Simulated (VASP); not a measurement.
Calculation: PBE GGA with D3 dispersion (zero damping), VASP's PBE PAW potentials (set 64) (plane waves; VASP).

Input for VASP

POSCAR:
```
Yb
1
    0.0000000000     2.7400000000     2.7400000000
    2.7400000000     0.0000000000     2.7400000000
    2.7400000000     2.7400000000     0.0000000000
Yb
1
Direct
  0.0000000000   0.0000000000   0.0000000000
```

INCAR:
```
NELM  =  100
NSW  =  60
GGA  =  PE   ! PBE
ENCUT  =  520   ! plane-wave cut-off (eV)
ISMEAR  =  1
IBRION  =  2   ! conjugate gradients
LMAXMIX  =  6   ! l cut-off of mixed one-centre charges
LCHARG  =  .False.
PREC  =  Accurate
LREAL  =  .False.   ! projection in real space or not
SYSTEM  =  Yb
LASPH  =  .True.   ! aspherical one-centre terms
LWAVE  =  .False.
EDIFFG  =  -0.01
ALGO  =  Normal   ! blocked Davidson
EDIFF  =  1E-6   ! SCF stop (eV)
IVDW  =  11   ! D3, zero damping
ISIF  =  3   ! ions, shape and volume
SIGMA  =  0.1   ! width (eV)
```

File KPOINTS:
```
Automatic mesh
0
Gamma
10 10 10
0 0 0
```

POTCAR, in this order: Yb_2 (PBE.64 set). Program: vasp_std.

The 4f electrons are frozen in the core of the lanthanide potential, so the 4f levels are missing from the bands. In divalent Yb this shell is full and carries no moment. Energy and stress use the plane-wave basis of the starting cell.

**Question.** Estimate the energy per atom (σ→0), dispersion energy, volume per atom, band gap (on the k-mesh).

**Answer.** 
```yaml
energy per atom (σ→0): -1.720 eV/atom
dispersion_energy: -0.265 eV
band gap (on the k-mesh): none (metal, semimetal or under 0.01 eV)
volume_per_atom: 37.26 Å³/atom
```

File OSZICAR:
```
...
       N       E                     dE             d eps       ncg     rms          rms(c)
DAV:   1    -0.145983125671E+01   -0.12568E-02   -0.77528E-02   752   0.236E+00    0.284E-01
DAV:   2    -0.145693419539E+01    0.28971E-02   -0.23730E-03   768   0.450E-01    0.166E-01
DAV:   3    -0.145559082834E+01    0.13434E-02   -0.33448E-03   856   0.476E-01    0.709E-02
DAV:   4    -0.145558822758E+01    0.26008E-05   -0.64607E-05   760   0.736E-02    0.180E-02
DAV:   5    -0.145558642542E+01    0.18022E-05   -0.70115E-06   904   0.207E-02    0.337E-03
DAV:   6    -0.145558646286E+01   -0.37445E-07   -0.11022E-07   432   0.343E-03
   4 F= -.17202524E+01 E0= -.17200545E+01  d E =-.152149E-01
```

The compound is Yb in the fcc structure. This run relaxes it. Symmetry was kept, so distortions that lower it aren't found.
